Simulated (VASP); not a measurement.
Computed with LDA (Ceperley-Alder, Perdew-Zunger), VASP's LDA PAW potentials (set 64) (plane waves; VASP).

The input files of a VASP run:

### KPOINTS
```
Automatic mesh
0
Gamma
8 8 1
0 0 0
```

POSCAR:
```
La
1.0
  3.7609530000   0.0000000000   0.0000000000
 -1.8804760000   3.2570800000   0.0000000000
  0.0000000000   0.0000000000  23.1593000000
La
4
direct
  0.3258030000   0.6679990000   0.3014200000
  0.6671710000   0.3355250000   0.4340100000
  0.3255570000   0.6639070000   0.5661230000
  0.6814700000   0.3325690000   0.6984470000
```

**INCAR**
```
SYSTEM  =  La
PREC  =  Accurate; ENCUT  =  210; LREAL  =  .False.
LASPH  =  .True.
EDIFF  =  1E-03; NELM  =  100; ALGO  =  Normal
LMAXMIX  =  6
ISMEAR  =  1; SIGMA  =  0.05
IBRION  =  2; NSW  =  50; ISIF  =  2
EDIFFG  =  -0.01
LWAVE  =  .False.; LCHARG  =  .False.
```

POTCAR, in this order: La (LDA.64 set). Program: vasp_std.

The run wrote:

File OSZICAR:
```
...
DAV:   2    -0.207927781568E+02   -0.59380E-02   -0.62960E-02  1904   0.882E-01    0.278E-01
DAV:   3    -0.207866235987E+02    0.61546E-02   -0.48360E-02  1904   0.694E-01    0.181E-02
DAV:   4    -0.207867302611E+02   -0.10666E-03   -0.98502E-04  1752   0.212E-01
  26 F= -.20786730E+02 E0= -.20786892E+02  d E =-.448925E-04
       N       E                     dE             d eps       ncg     rms          rms(c)
DAV:   1    -0.207866670929E+02   -0.43494E-04   -0.97160E-04  1200   0.295E-01    0.333E-02
DAV:   2    -0.207867025130E+02   -0.35420E-04   -0.93157E-04   940   0.404E-01
  27 F= -.20786703E+02 E0= -.20786866E+02  d E =-.171445E-04
       N       E                     dE             d eps       ncg     rms          rms(c)
DAV:   1    -0.207867703996E+02   -0.10331E-03   -0.91629E-04   950   0.236E-01    0.214E-02
DAV:   2    -0.207874057951E+02   -0.63540E-03   -0.69186E-03  1184   0.331E-01
  28 F= -.20787406E+02 E0= -.20787566E+02  d E =-.720426E-03
       N       E                     dE             d eps       ncg     rms          rms(c)
DAV:   1    -0.207867418696E+02    0.28530E-04   -0.53916E-03  1172   0.287E-01    0.830E-03
DAV:   2    -0.207867543185E+02   -0.12449E-04   -0.13073E-04   924   0.100E-01
  29 F= -.20786754E+02 E0= -.20786919E+02  d E =-.689500E-04
       N       E                     dE             d eps       ncg     rms          rms(c)
DAV:   1    -0.207867607531E+02   -0.18883E-04   -0.12842E-04   908   0.104E-01    0.853E-03
DAV:   2    -0.207868562909E+02   -0.95538E-04   -0.10564E-03   908   0.128E-01
  30 F= -.20786856E+02 E0= -.20787013E+02  d E =-.170922E-03
       N       E                     dE             d eps       ncg     rms          rms(c)
DAV:   1    -0.207854605447E+02    0.13002E-02   -0.16585E-01  1800   0.219E+00    0.115E-01
DAV:   2    -0.207873876142E+02   -0.19271E-02   -0.22418E-02  3000   0.133E+00    0.711E-02
DAV:   3    -0.207879271687E+02   -0.53955E-03   -0.14508E-02  1776   0.529E-01    0.105E-01
DAV:   4    -0.207871473435E+02    0.77983E-03   -0.57732E-03  1328   0.340E-01
  31 F= -.20787147E+02 E0= -.20787290E+02  d E =-.291053E-03
       N       E                     dE             d eps       ncg     rms          rms(c)
DAV:   1    -0.207870678721E+02    0.85930E-03   -0.58437E-03  1928   0.437E-01    0.337E-02
DAV:   2    -0.207871515121E+02   -0.83640E-04   -0.10772E-03   898   0.266E-01
  32 F= -.20787152E+02 E0= -.20787296E+02  d E =-.295221E-03
       N       E                     dE             d eps       ncg     rms          rms(c)
DAV:   1    -0.207871423854E+02   -0.74513E-04   -0.39768E-03  1498   0.396E-01    0.264E-02
DAV:   2    -0.207876268482E+02   -0.48446E-03   -0.53134E-03  1004   0.381E-01
  33 F= -.20787627E+02 E0= -.20787775E+02  d E =-.770557E-03
       N       E                     dE             d eps       ncg     rms          rms(c)
DAV:   1    -0.207871357616E+02    0.66238E-05   -0.43320E-03  1022   0.332E-01    0.189E-02
DAV:   2    -0.207871611300E+02   -0.25368E-04   -0.43433E-04   918   0.196E-01
  34 F= -.20787161E+02 E0= -.20787302E+02  d E =-.304839E-03
       N       E                     dE             d eps       ncg     rms          rms(c)
DAV:   1    -0.207871804415E+02   -0.44680E-04   -0.41101E-04   908   0.176E-01    0.103E-02
DAV:   2    -0.207872781382E+02   -0.97697E-04   -0.10649E-03   908   0.164E-01
  35 F= -.20787278E+02 E0= -.20787425E+02  d E =-.421847E-03
       N       E                     dE             d eps       ncg     rms          rms(c)
DAV:   1    -0.207871785958E+02    0.18456E-05   -0.83197E-04   918   0.131E-01    0.458E-03
DAV:   2    -0.207871839580E+02   -0.53621E-05   -0.73578E-05   890   0.585E-02
  36 F= -.20787184E+02 E0= -.20787325E+02  d E =-.327667E-03
       N       E                     dE             d eps       ncg     rms          rms(c)
DAV:   1    -0.207870328348E+02    0.14576E-03   -0.35208E-02  1906   0.995E-01    0.510E-02
DAV:   2    -0.207874140741E+02   -0.38124E-03   -0.45055E-03  1560   0.602E-01
  37 F= -.20787414E+02 E0= -.20787555E+02  d E =-.230116E-03
       N       E                     dE             d eps       ncg     rms          rms(c)
DAV:   1    -0.207871576609E+02   -0.12483E-03   -0.15700E-02  2488   0.769E-01    0.491E-02
DAV:   2    -0.207877381573E+02   -0.58050E-03   -0.67151E-03  1184   0.470E-01
  38 F= -.20787738E+02 E0= -.20787884E+02  d E =-.554199E-03
       N       E                     dE             d eps       ncg     rms          rms(c)
DAV:   1    -0.207872325862E+02   -0.74925E-04   -0.98416E-03  1640   0.564E-01    0.288E-02
DAV:   2    -0.207876752146E+02   -0.44263E-03   -0.50727E-03  1184   0.409E-01
  39 F= -.20787675E+02 E0= -.20787826E+02  d E =-.491257E-03
       N       E                     dE             d eps       ncg     rms          rms(c)
DAV:   1    -0.207872505966E+02   -0.18010E-04   -0.37707E-03  1132   0.344E-01    0.214E-02
DAV:   2    -0.207872707582E+02   -0.20162E-04   -0.59046E-04   914   0.219E-01
  40 F= -.20787271E+02 E0= -.20787401E+02  d E =-.868002E-04
       N       E                     dE             d eps       ncg     rms          rms(c)
DAV:   1    -0.207873070321E+02   -0.56436E-04   -0.72207E-04   902   0.218E-01    0.149E-02
DAV:   2    -0.207878451661E+02   -0.53813E-03   -0.57510E-03  1112   0.274E-01
  41 F= -.20787845E+02 E0= -.20787997E+02  d E =-.661208E-03
       N       E                     dE             d eps       ncg     rms          rms(c)
DAV:   1    -0.207872913865E+02    0.15646E-04   -0.42933E-03  1112   0.229E-01    0.523E-03
DAV:   2    -0.207872961012E+02   -0.47147E-05   -0.61370E-05   932   0.540E-02
  42 F= -.20787296E+02 E0= -.20787429E+02  d E =-.112143E-03
       N       E                     dE             d eps       ncg     rms          rms(c)
DAV:   1    -0.207872829609E+02    0.84256E-05   -0.44008E-03  1520   0.360E-01    0.188E-02
DAV:   2    -0.207873314846E+02   -0.48524E-04   -0.60326E-04   898   0.239E-01
  43 F= -.20787331E+02 E0= -.20787470E+02  d E =-.353834E-04
       N       E                     dE             d eps       ncg     rms          rms(c)
DAV:   1    -0.207872412203E+02    0.41741E-04   -0.14610E-03   890   0.308E-01    0.277E-02
DAV:   2    -0.207873627279E+02   -0.12151E-03   -0.17455E-03   884   0.416E-01
  44 F= -.20787363E+02 E0= -.20787494E+02  d E =-.666267E-04
       N       E                     dE             d eps       ncg     rms          rms(c)
DAV:   1    -0.207873269430E+02   -0.85723E-04   -0.14214E-03   890   0.240E-01    0.194E-02
DAV:   2    -0.207874460078E+02   -0.11906E-03   -0.15077E-03   884   0.199E-01
  45 F= -.20787446E+02 E0= -.20787590E+02  d E =-.149907E-03
       N       E                     dE             d eps       ncg     rms          rms(c)
DAV:   1    -0.207873243453E+02    0.25977E-05   -0.13004E-03   890   0.203E-01    0.106E-02
DAV:   2    -0.207873941776E+02   -0.69832E-04   -0.86363E-04   884   0.135E-01
  46 F= -.20787394E+02 E0= -.20787524E+02  d E =-.980764E-04
       N       E                     dE             d eps       ncg     rms          rms(c)
DAV:   1    -0.207873325818E+02   -0.82365E-05   -0.74605E-04   884   0.139E-01    0.741E-03
DAV:   2    -0.207873886004E+02   -0.56019E-04   -0.64243E-04   884   0.104E-01
  47 F= -.20787389E+02 E0= -.20787530E+02  d E =-.924992E-04
```

**OUTCAR**
```
------------------------ aborting loop because EDIFF is reached ----------------------------------------
  FORCE on cell =-STRESS in cart. coord.  units (eV):
  Direction    XX          YY          ZZ          XY          YZ          ZX
  --------------------------------------------------------------------------------------
  Total       -3.6091443     -3.6369628     -0.4734877     -0.0065843     -0.0238283      0.0023528
  in kB      -20.3827638    -20.5398693     -2.6740377     -0.0371849     -0.1345711      0.0132873
  external PRESSURE =     -14.5322236 kB  Pullay stress =       0.0000000 kB
  volume of cell :      283.70
      direct lattice vectors                 reciprocal lattice vectors
     3.760953000  0.000000000  0.000000000     0.265890055  0.153511694  0.000000000
    -1.880476000  3.257080000  0.000000000     0.000000000  0.307023469  0.000000000
     0.000000000  0.000000000 23.159300000     0.000000000  0.000000000  0.043179198
 POSITION                                       TOTAL-FORCE (eV/Angst)
 -----------------------------------------------------------------------------------
     -0.01291      2.17560      7.35843         0.001182      0.000452     -0.008448
      1.86559      1.09816     10.06359        -0.000825     -0.000015      0.003402
      0.01326      2.15823     13.09189        -0.000636     -0.000198      0.000729
      1.89501      1.08217     15.80469         0.000279     -0.000239      0.004317
 -----------------------------------------------------------------------------------
    total drift:                                0.001366     -0.001327     -0.020534
  FREE ENERGIE OF THE ION-ELECTRON SYSTEM (eV)
  ---------------------------------------------------
  free  energy   TOTEN  =       -20.7873886004 eV

  energy  without entropy=      -20.7878117050  energy(sigma->0) =      -20.78752964

 reached required accuracy - stopping structural energy minimisation
```
(Selected blocks of OUTCAR.)

### CONTCAR
```
La
   1.00000000000000
     3.7609530000000002    0.0000000000000000    0.0000000000000000
    -1.8804760000000000    3.2570800000000002    0.0000000000000000
     0.0000000000000000    0.0000000000000000   23.1593000000000018
  La
     4
Direct
     0.3305468742689205    0.6679617407780799    0.3177311251841239
     0.6646229915845339    0.3371599020572004    0.4345376921432094
     0.3348399297402768    0.6626266972895475    0.5652972842738656
     0.6699912044062737    0.3322516598751720    0.6824338983988015
```

At this cut-off the stress carries a Pulay error, which pulls relaxed volumes low. The cell holds a wide vacuum, so values per volume refer to the whole cell.

The cell is a sheet with vacuum, built from a generated structure.
